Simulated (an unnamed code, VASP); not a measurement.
# TiC (TiC strained to the junction's net): VASP beside the unnamed code

Aim: how closely do two programs agree when they are given the same cell, functional and k mesh? The cell is generated by rule, not measured, and may not be a known phase. The structure shown is the end of the unnamed-code relaxation below.

Calculated with the unnamed code; plane waves, with VASP 6.6.1 beside it; PBE.

## Step 1: The starting structure

Symmetry: I4/mmm, No. 139, tetragonal system. Conventional cell: a = 3.097 Å, b = 3.097 Å, c = 4.311 Å, α = 90.00°, β = 90.00°, γ = 90.00°. Nearest to C lie 6 Ti at 2.16 to 2.19 Å. Nearest to Ti lie 6 C at 2.16 to 2.19 Å. Farther neighbours are not listed.

Structure file:

```cif
data_structure
_symmetry_space_group_name_H-M 'P 1'
_symmetry_Int_Tables_number 1
_cell_length_a 3.0970
_cell_length_b 3.0970
_cell_length_c 4.3109
_cell_angle_alpha 90.000
_cell_angle_beta 90.000
_cell_angle_gamma 90.000
_cell_volume 41.35
loop_
_atom_site_label
_atom_site_type_symbol
_atom_site_fract_x
_atom_site_fract_y
_atom_site_fract_z
_atom_site_occupancy
C1 C 0.00000 0.00000 0.00000 1
C2 C 0.50000 0.50000 0.50000 1
Ti3 Ti 0.50000 0.50000 0.00000 1
Ti4 Ti 0.00000 0.00000 0.50000 1
```

## Step 2: unnamed code: relaxation, PBE

The unnamed code runs on its default PAW (the set named soft_2) files.

This run makes the geometry at which the two programs are then compared.

Input file input.yaml:

```yaml
crystal:
  lattice:
    - [3.097, 0.0, 0.0]
    - [0.0, 3.097, 0.0]
    - [0.0, 0.0, 4.2951264181]
  atoms:
    - { symbol: C, position: [0.0, 0.0, 0.0] }
    - { symbol: Ti, position: [0.5, 0.5, 0.0] }
    - { symbol: C, position: [0.5, 0.5, 0.5] }
    - { symbol: Ti, position: [0.0, 0.0, 0.5] }
kpoints:
  mp_grid: { grid: [12, 12, 7] }
scf:
  occupations: { method: fermi_dirac, width: 0.1 }
  max_iter: 150
hamiltonian:
  xc: pbe
relax:
  f_tol: 0.01
  max_steps: 40
  cell: { fix: [a, b, angles] }
```

Started as:

```console
$ dft run input.yaml --threads 4 --pin off --max-ram 10240MiB --backend cpu --events-out ev --progress --plain --runs-dir out
```

Numbers of over 12 decimals in the logs are rounded to 6 here.

Output:

```text
Engine: dft, aarch64-unknown-linux-gnu
Pseudopotentials: kind: paw
Pseudopotential: C, paw, valence charge 4, recommended cutoff 420 eV (normal), C.paw
Pseudopotential: Ti, paw, valence charge 12, recommended cutoff 420 eV (normal), Ti.paw
Functional definition: PBE
  parameter kappa = 0.804
  parameter beta = 0.066725
  exchange = pbe_x(kappa = kappa, mu = beta*pi^2/3)
  correlation = pbe_c(beta = beta)
Crystal: 4 atoms, lattice volume = 41.196 Å³
Basis set: ecut = 420 eV, 815 PW (Γ), exchange–correlation on 48×48×60 points (8 copies of the dense FFT grid, shifted against one another)
Bands: 20, of which v1, the nominal top of the filled ones, is band 16 counted from 1 (15 counted from 0)
Symmetry: 32 space group operations
Space group: I4/mmm (ITA 139), of the structure as read, at distance tolerance 3.5e-5 Å
k-points: 112 of 1008
Non-local potential: C, projectors of the file, l = 0: 2, l = 1: 2, l = 2: 1
Non-local potential: Ti, projectors of the file, l = 0: 3, l = 1: 2, l = 2: 3, l = 3: 1
PAW form: soft (Blöchl's): semilocal exchange-correlation on the pseudo side does not see the compensation charge
PAW one-centre angular grid: C, 110 points (default); XC on 64 Gauss nodes
PAW one-centre angular grid: Ti, 590 points (default); XC on 64 Gauss nodes
Initial density: superposition of atomic densities (neutral atoms: chi_scale 0, normalization atom), corrected by the library's trained network
Initial wavefunctions: pseudopotential atomic-orbital guess
Functional: x = pbe(κ = 0.804, μ = 0.219515), c = pbe(β = 0.066725)
SCF iter   1: F=—  HF=-5504.539095 eV  |F-HF|=—  |Δ(HF+E_count)|=         —  Δρ=3.72e-3  dr2=3.88e-3  ethr=1.77e-3  ⟨swp⟩=4.5  Hψ=8442  notcnv=0
preconditioner: auto → Kerker (q_TF=auto, 2.616 Å⁻¹)  [metal: Δε(μ)=0.023 eV  Ē_g=6.686 eV  σ=0.100 eV  W_gap=0.06  n_scr=14 (ndim 8)  ℏωp=23.1 eV  f_vac=0.000  D(μ)=0.58/eV (n_scr^D=2)]
SCF iter   2: F=—  HF=-5504.538385 eV  |F-HF|=—  |Δ(HF+E_count)|=   7.10e-4  Δρ=1.81e-3  dr2=6.45e-4  ethr=1.21e-5  ⟨swp⟩=1.7  Hψ=3408  notcnv=0
SCF iter   3: F=—  HF=-5504.538399 eV  |F-HF|=—  |Δ(HF+E_count)|=   1.37e-5  Δρ=5.28e-4  dr2=6.95e-5  ethr=2.02e-6  ⟨swp⟩=2.0  Hψ=2625  notcnv=0
SCF iter   4: F=—  HF=-5504.538373 eV  |F-HF|=—  |Δ(HF+E_count)|=   2.61e-5  Δρ=8.92e-5  dr2=2.20e-6  ethr=2.17e-7  ⟨swp⟩=2.4  Hψ=3092  notcnv=0
iter 5 did not close the SCF: its close was put off for the readings that it lacked (scf_convergence_deferred on its scf_iter line)
SCF iter   5: F=-5504.538374 eV  HF=-5504.538374 eV  |F-HF|=1.55e-8  |Δ(HF+E_count)|=   5.71e-7  Δρ=1.38e-5  dr2=4.46e-8  ethr=6.87e-9  ⟨swp⟩=2.3  Hψ=2859  notcnv=0
SCF iter   6: F=-5504.538374 eV  HF=-5504.538374 eV  |F-HF|=5.46e-10  |Δ(HF+E_count)|=   2.69e-8  Δρ=2.09e-6  dr2=7.38e-10  ethr=1.39e-10  ⟨swp⟩=2.0  Hψ=6877  notcnv=0
SCF 1 converged in 6 iterations: F = -5504.538374 eV  dr2 = 7.38e-10
  greatest PAW one-centre occupation: 0.999 electrons in one spin orbital (limit 2), on the Ti atom at site 3 (counted from 0), in its partial waves of l = 0
relax step   1: F+E_penalty+E_count = -5504.53837358 eV  Δ(F+E_penalty+E_count) = +0.000e0 eV  max|allowed force component| = 8.677e-29 eV/Å  Δτ_max = 0.0000 Å  P = -2.925 GPa  Ω = 41.196 Å³  fix = [a, b, alpha, beta, gamma]  reactions: a -5.375, b -5.375 GPa  (6 SCF iters, dr2 threshold 1.00e-7 eV, accepted)
[...]
relax step   2: F+E_penalty+E_count = -5504.53901512 eV  Δ(F+E_penalty+E_count) = -6.415e-4 eV  max|allowed force component| = 7.507e-30 eV/Å  Δτ_max = 0.0000 Å  P = -3.512 GPa  Ω = 41.291 Å³  energy of the carried Pulay correction = -1.582e-4 eV  fix = [a, b, alpha, beta, gamma]  reactions: a -5.638, b -5.638 GPa  (6 SCF iters, dr2 threshold 4.00e-7 eV, accepted)
[...]
relax step   3: F+E_penalty+E_count = -5504.53905372 eV  Δ(F+E_penalty+E_count) = -3.861e-5 eV  max|allowed force component| = 3.538e-30 eV/Å  Δτ_max = 0.0000 Å  P = -3.859 GPa  Ω = 41.348 Å³  energy of the carried Pulay correction = -2.530e-4 eV  fix = [a, b, alpha, beta, gamma]  reactions: a -5.795, b -5.795 GPa  (6 SCF iters, dr2 threshold 4.00e-7 eV, accepted)
[...]
relax step   4: F+E_penalty+E_count = -5504.53932474 eV  Δ(F+E_penalty+E_count) = -2.710e-4 eV  max|allowed force component| = 5.177e-30 eV/Å  Δτ_max = 0.0000 Å  P = -3.852 GPa  Ω = 41.348 Å³  fix = [a, b, alpha, beta, gamma]  reactions: a -5.791, b -5.791 GPa  stress off target by 2.69e-2 GPa on what of the cell is left free  SCF on the basis re-selected at this cell (its energy is not comparable with the rows above)  (9 SCF iters)
basis re-selected at this cell: Δ(F+E_penalty+E_count) = -2.710e-4 eV, ΔP = +0.007 GPa vs the last step (what re-selecting the basis moved, of the pressure what is left beyond the Pulay correction that the steps carried, after the strain that the cell walked since its last selection, with what the two solves' SCF thresholds leave and, on support functions, any second-order correction that the steps lacked; it is no m [...]
SCF converged after 9 iterations
Free energy (F): -5504.539325 eV
Harris-Foulkes:  -5504.539325 eV  (|F-HF|=0.00e0)
Internal energy: -5504.520146 eV  (E = F + TS)
E sigma→0 (E₀):  -5504.529736 eV
Entropy (-TS):   -0.019178 eV (-4.795 meV/atom)
Fermi energy:    14.391864 eV
--- Per-component energies (eV) ---
  E_band       = -231.477721
  E_kinetic    = 722.571639
  E_local      = -1572.083697  (includes V_loc(G=0)·N_el)
  E_nonlocal   = 63.791653
  E_hartree    = 635.860576
  E_xc         = -294.219025
  E_vxc        = -367.365643  (∫ρ·V_xc dr)
  E_paw        = -2290.243581  (= ΣΔE_a)
  E_vpaw       = -350.113123  (= ΣTr[D̂ρ^β])
  E_aug_tail   = 0.000300  (compensation charges beyond the density's cutoff)
  E_ewald      = -2770.198011
  E_smearing   = -0.019178  (= −TS)
  E_closure    = 0.000000  (closes the sum)
  Σ components = -5504.539325   (vs F -5504.539325, Δ=0.00e0)
--- Forces (eV/Å), atoms counted from 1 ---
  atom   1  C     -0.00000000     0.00000000    -0.00000000
  atom   2  Ti    -0.00000000     0.00000000    -0.00000000
  atom   3  C     -0.00000000     0.00000000    -0.00000000
  atom   4  Ti     0.00000000    -0.00000000     0.00000000
  max |Σ_I F_I| component: 6.31e-30 eV/Å
--- Stress (GPa, compression-positive) ---
       -5.790953      -0.000000      -0.000000
       -0.000000      -5.790953       0.000000
       -0.000000       0.000000       0.026945
  P = ⅓ Tr σ = -3.8517 GPa (-38.517 kbar)
--- Relaxed structure (3 steps of the walk, 3 accepted, 1 SCFs on fresh bases) ---
  F+E_penalty+E_count = -5504.53932474 eV   max|allowed force component| = 5.177e-30 eV/Å   (the final SCF, on the basis selected at the relaxed cell)
  cell:  # Å, volume = 41.3476 Å³
    - [3.097, 0, 0]
    - [0, 3.097, 0]
    - [0, 0, 4.310900]
  atoms:
    - { symbol: C, position: [0, 0, 0] }
    - { symbol: Ti, position: [0.5, 0.5, 0] }
    - { symbol: C, position: [0.5, 0.5, 0.5] }
    - { symbol: Ti, position: [0, 0, 0.5] }
```

Elapsed: 5.6 s, on 4 threads of Arm Neoverse V1, shared host; peak memory 0.4 GiB.

Reading the cycles: dr2 is the Hartree energy of the density residual (eV), the measure of convergence; HF is the Harris–Foulkes estimate of the energy, which meets the free energy F at convergence.

## Step 3: VASP: single point, PBE

The same cell, functional, mesh and smearing now go to VASP, with its own data sets.

Lines of VASP's logs that name or quote its potential files are left out.

Input file INCAR:

```
SYSTEM = TiC
PREC = Accurate
ENCUT = 600
EDIFF = 1E-06
NELM = 120
ISMEAR = -1
SIGMA = 0.1
LREAL = .FALSE.
ALGO = Normal
GGA = PE
NBANDS = 22
LASPH = .TRUE.
LORBIT = 11
LWAVE = .FALSE.
LCHARG = .FALSE.
ISIF = 2
GGA_COMPAT = .FALSE.
```

Input file POSCAR:

```
TiC
1.0
    3.0970000000      0.0000000000      0.0000000000
    0.0000000000      3.0970000000      0.0000000000
    0.0000000000      0.0000000000      4.3108996625
C Ti
2 2
Direct
    0.0000000000      0.0000000000      0.0000000000
    0.5000000000      0.5000000000      0.5000000000
    0.5000000000      0.5000000000      0.0000000000
    0.0000000000      0.0000000000      0.5000000000
```

Input file KPOINTS:

```
Automatic mesh
0
Gamma
12 12 7
0 0 0
```

The projector-augmented-wave data sets are C and Ti_sv (PBE family, release 64).

Started as:

```console
$ mpirun -np 1 vasp_std
```

Output:

```text
[banner, memory and clock lines left out]
running    1 mpi-ranks, on    1 nodes
 distrk:  each k-point on    1 cores,    1 groups
 distr:  one band on    1 cores,    1 groups

 POSCAR found type information on POSCAR C Ti
 POSCAR found :  2 types and       4 ions
 LDA part: xc-table for (Slater+PW92), standard interpolation
 POSCAR, INCAR and KPOINTS ok, starting setup
 FFT: planning ... GRIDC
 FFT: planning ... GRID_SOFT
 FFT: planning ... GRID
 WAVECAR not read
 entering main loop
       N       E                     dE             d eps       ncg     rms          rms(c)
DAV:   1     0.370429931580E+03    0.37043E+03   -0.17949E+04  4928   0.198E+03
DAV:   2     0.290112279043E+01   -0.36753E+03   -0.35299E+03  5052   0.529E+02
DAV:   3    -0.458920603993E+02   -0.48793E+02   -0.47132E+02  8792   0.157E+02
DAV:   4    -0.485821711885E+02   -0.26901E+01   -0.26856E+01  6388   0.372E+01
DAV:   5    -0.487213516054E+02   -0.13918E+00   -0.13917E+00  7250   0.689E+00    0.254E+01
DAV:   6    -0.385800457992E+02    0.10141E+02   -0.84178E+01  6186   0.767E+01    0.953E+00
DAV:   7    -0.374687397470E+02    0.11113E+01   -0.14329E+01  6280   0.307E+01    0.641E+00
DAV:   8    -0.374109573076E+02    0.57782E-01   -0.53285E-01  5798   0.624E+00    0.356E+00
DAV:   9    -0.374224786468E+02   -0.11521E-01   -0.33978E-01  6256   0.463E+00    0.103E+00
DAV:  10    -0.374251872972E+02   -0.27087E-02   -0.19936E-01  6408   0.407E+00    0.618E-01
DAV:  11    -0.374166133472E+02    0.85740E-02   -0.55810E-02  6542   0.170E+00    0.127E-01
DAV:  12    -0.374165473309E+02    0.66016E-04   -0.17980E-03  7294   0.365E-01    0.388E-02
DAV:  13    -0.374165683288E+02   -0.20998E-04   -0.54616E-04  6098   0.145E-01    0.613E-02
DAV:  14    -0.374165191086E+02    0.49220E-04   -0.27078E-04  6422   0.134E-01    0.785E-03
DAV:  15    -0.374165194849E+02   -0.37636E-06   -0.63670E-06  5082   0.197E-02
   1 F= -.37416519E+02 E0= -.37406902E+02  d E =-.192355E-01
```

Parts of OUTCAR (step 3):

```text
ion  position               nearest neighbor table
   1  0.000  0.000  0.000-   4 2.16   4 2.16   3 2.19   3 2.19   3 2.19   3 2.19
   2  0.500  0.500  0.500-   3 2.16   3 2.16   4 2.19   4 2.19   4 2.19   4 2.19
   3  0.500  0.500  0.000-   2 2.16   2 2.16   1 2.19   1 2.19   1 2.19   1 2.19
   4  0.000  0.000  0.500-   1 2.16   1 2.16   2 2.19   2 2.19   2 2.19   2 2.19

  LATTYP: Found a simple tetragonal cell.
 ALAT       =     3.0970000000
 C/A-ratio  =     1.3919598523

 Subroutine GETGRP returns: Found 16 space group operations
 (whereof 16 operations were pure point group operations)

The static configuration has the point symmetry D_4h.

 Found    112 irreducible k-points:

   k-points           NKPTS =    112   k-points in BZ     NKDIM =    112   number of bands    NBANDS=     22

   dimension x,y,z NGX =    28 NGY =   28 NGZ =   36
   dimension x,y,z NGXF=    56 NGYF=   56 NGZF=   72

   ENCUT  =  600.0 eV  44.10 Ry    6.64 a.u.   6.19  6.19  8.61*2*pi/ulx,y,z

   NELECT =      32.0000    total number of electrons

 k-points in reciprocal lattice and weights: Automatic mesh
   0.00000000  0.00000000  0.00000000       0.001
   0.08333333  0.00000000  0.00000000       0.004
   0.16666667  0.00000000  0.00000000       0.004
   0.25000000  0.00000000  0.00000000       0.004
   0.33333333  0.00000000  0.00000000       0.004
   0.41666667  0.00000000  0.00000000       0.004
   0.50000000  0.00000000  0.00000000       0.002
   0.08333333  0.08333333  0.00000000       0.004
   0.16666667  0.08333333  0.00000000       0.008
[...]
0.50000000  0.41666667  0.42857143       0.008
   0.50000000  0.50000000  0.42857143       0.002

 average (electrostatic) potential at core
       1 -44.6398       2 -44.6398       3 -71.4472       4 -71.4472

 E-fermi :   9.2027

 k-point     1 :       0.0000    0.0000    0.0000
  band No.  band energies     occupation
    ...
     10      -0.8181      2.00000
     11       5.9043      2.00000
     12       7.6270      2.00000
     13       9.0812      1.54228
     14       9.0812      1.54228
     15       9.8591      0.00282
     16       9.8591      0.00282
     17       9.9711      0.00092
     18      10.8262      0.00000
     19      10.8438      0.00000
    ...

 k-point     2 :       0.0833    0.0000    0.0000
  band No.  band energies     occupation
    ...
      9      -3.0065      2.00000
     10      -0.7543      2.00000
     11       5.9099      2.00000
     12       7.2974      2.00000
     13       8.7490      1.97880
     14       9.3340      0.42383
     15       9.5062      0.09167
     16       9.5093      0.08902
     17       9.6855      0.01587
     18       9.9074      0.00174
    ...

 k-point     3 :       0.1667    0.0000    0.0000
  band No.  band energies     occupation
    ...
     12       6.5840      2.00000
     13       8.1107      1.99996
     14       8.4885      1.99842
     15       8.6904      1.98815
     16       8.8678      1.93212
     17       9.8853      0.00217
     18      10.0494      0.00042
     19      10.7382      0.00000
     20      11.6789      0.00000
     21      12.3654      0.00000
    ...

  Total       -1.4694067     -1.4694067      0.0433044      0.0000000     -0.0000000      0.0000000
  in kB      -56.9380078    -56.9380078      1.6780017      0.0000000     -0.0000000      0.0000000
  external PRESSURE =     -37.3993380 kB  Pullay stress =       0.0000000 kB

  energy-cutoff  :      600.00
  volume of cell :       41.35
      direct lattice vectors                 reciprocal lattice vectors
     3.097000000  0.000000000  0.000000000     0.322893122  0.000000000  0.000000000
     0.000000000  3.097000000  0.000000000     0.000000000  0.322893122  0.000000000
     0.000000000  0.000000000  4.310899662     0.000000000  0.000000000  0.231970140

 POSITION                                       TOTAL-FORCE (eV/Angst)
 -----------------------------------------------------------------------------------
      0.00000      0.00000      0.00000        -0.000000     -0.000000      0.000000
      1.54850      1.54850      2.15545        -0.000000     -0.000000      0.000000
      1.54850      1.54850      0.00000         0.000000      0.000000      0.000000
      0.00000      0.00000      2.15545        -0.000000     -0.000000     -0.000000
 -----------------------------------------------------------------------------------
    total drift:                                0.000000      0.000000      0.000000

  FREE ENERGIE OF THE ION-ELECTRON SYSTEM (eV)
  ---------------------------------------------------
  free  energy   TOTEN  =       -37.4165194849 eV

  energy  without entropy=      -37.3972840174  energy(sigma->0) =      -37.40690175

 total charge
# of ion       s       p       d       tot
------------------------------------------
    1        0.893   1.495   0.000   2.387
    2        0.893   1.495   0.000   2.387
    3        2.195   6.237   1.932  10.365
    4        2.195   6.237   1.932  10.365
--------------------------------------------------
tot          6.175  15.465   3.865  25.504

[... 3 further parts left out ...]
```

The run ends at a pressure of -3.74 GPa.

## Step 4: Comparison

Known differences besides the potentials themselves: the cutoff is 420 eV in the unnamed code and 600 eV in VASP; the unnamed code's pressure holds a Pulay correction, VASP's none. Total energies have different zeros and are not compared.

Compared:

| quantity | unnamed code | VASP | difference |
| --- | --- | --- | --- |
| pressure (GPa) | -3.85 | -3.74 | -0.11 |

## Step 5: Outcome

- difference in pressure (single point, PBE): -0.11 GPa

The difference in pressure is -0.11 GPa (single point, PBE), within the 1 GPa picked in this series as the mark of a large difference. Such differences can come from data sets, numerical settings and the points named under the comparisons, not from the functional's error against experiment.

[Lines on the potential files, build, host, timing and source positions are cut from VASP's logs without a mark.]

[Logs are printed without paths, hosts, clocks, repeated set-up lines and the standing remarks that a program may print on its own settings, such as how far it seeks lower states.]

[Hosts, paths, dates, database ids (printed as entryN), source tags and the programs' standing remarks are cut or masked in the printed files.]

[VASP runs that did not converge can be left out without a line of their own.]
